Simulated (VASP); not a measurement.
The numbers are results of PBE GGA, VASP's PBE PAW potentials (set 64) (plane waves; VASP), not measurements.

VASP input:

### INCAR
```
! general
SYSTEM = Al16S
PREC   = Normal
ENCUT  = 400
LREAL  = .False.
LASPH  = .True.

! electronic loop
EDIFF  = 1E-6
NELM   = 100
NELMIN = 4
ALGO   = Normal

! smearing
ISMEAR = 1
SIGMA  = 0.1

! functional
GGA    = PE

! output
LWAVE  = .False.
LCHARG = .False.
LORBIT = 11
LVHAR  = .True.

! other
LDIPOL = .True.
IDIPOL = 3
DIPOL  = 0.5 0.5 0.5
```

**KPOINTS**
```
Automatic mesh
0
Gamma
5 5 1
0 0 0
```

File POSCAR:
```
Al16S
5.7074360
  0.9999999792   0.0000000000   0.0000000000
  0.4999999023   0.8660254221   0.0000000000
  0.0000000000   0.0000000000   3.6690645263
Al S
16 1
Cartesian
  0.0000000000   0.0000000000   1.2024986850
  0.9999998922   0.8630925249   1.2051400622
  1.2474599668   0.4344791597   1.2051400622
  0.7525399041   0.4344791597   1.2051400622
  0.2492708691   0.1439166178   1.6241582918
  0.7507300812   0.1439166178   1.6241582918
  0.5000004314   0.5781930527   1.6241582918
  1.0000004210   0.5773505701   1.6116849738
  0.9999994496   0.2938864361   2.0278581334
  0.4999994605   0.2886748520   2.0638877439
  1.2454860375   0.7190817711   2.0278581334
  0.7545127759   0.7190817711   2.0278581334
  0.0000000000   0.0000000000   2.4119324193
  0.9999998929   0.8571383450   2.4707243983
  1.2423034957   0.4374562497   2.4707243983
  0.7576963746   0.4374562497   2.4707243983
  0.4999994605   0.2886748520   2.7625225889
```

POTCAR, in this order: Al S (PBE.64 set). Program: vasp_std. Read from the step before: WAVECAR.

Problem. What will the output report for the number of irreducible k-points (NKPTS), largest plane-wave count, number of space-group operations, FFT grid (NGX, NGY, NGZ)?

Solution. 
```json
{
  "number of irreducible k-points (NKPTS)": "5",
  "largest_plane_wave_count": "10745",
  "number_of_space_group_operations": "6",
  "FFT grid (NGX, NGY, NGZ)": "28 × 28 × 108"
}
```

The cell is a thin slab with vacuum, built from Al (fcc): (111) face, S adsorbed.
